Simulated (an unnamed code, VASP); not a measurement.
**SnGeH2 in VASP and in the unnamed code**

```
Ge Sn H
1.0
     4.36552    0.00000    0.00000
    -2.18276    3.78065    0.00000
     0.00000    0.00000   32.00000
Ge Sn H
1 1 2
Direct
  0.33333 0.66667 0.51222
  0.66667 0.33333 0.48764
  0.33333 0.66667 0.56074
  0.66667 0.33333 0.43346
```

The cell was built by a generator and needn't be a form met in nature.

Alike in both runs: functional PBE; dispersion D3(BJ); k mesh 9 × 9 × 1; occupations gaussian, width 0.02 eV; no spin polarisation.

The unnamed code relaxed the structure, and its values are those at the end. VASP's run is a single point on that final structure, the one shown.

|  | VASP | unnamed code |
| --- | --- | --- |
| version | VASP 6.6.1 | unnamed code |
| potentials or method | VASP PAW PBE potentials, release 64 (Ge_d, Sn_d, H) | scalar-relativistic, plane waves, PAW |
| plane-wave cutoff (eV) | 520 | 420 |
| valence electrons in the cell | 30 | 30 |

The unnamed code gave:

| Quantity | Value |
| --- | --- |
| gap on the k mesh at the Fermi level (eV) | 0.71 |
| least direct gap on the mesh (eV) | 0.71 |
| rms of the force components (eV/Å) | 0.001 |

Task: What did VASP give for the same quantities?

Result: gap on the k mesh at the Fermi level (eV): 0.71; least direct gap on the mesh (eV): 0.71; rms of the force components (eV/Å): 0.012.

Caveats: spin-orbit coupling is left out, which moves the levels of the heavy elements.
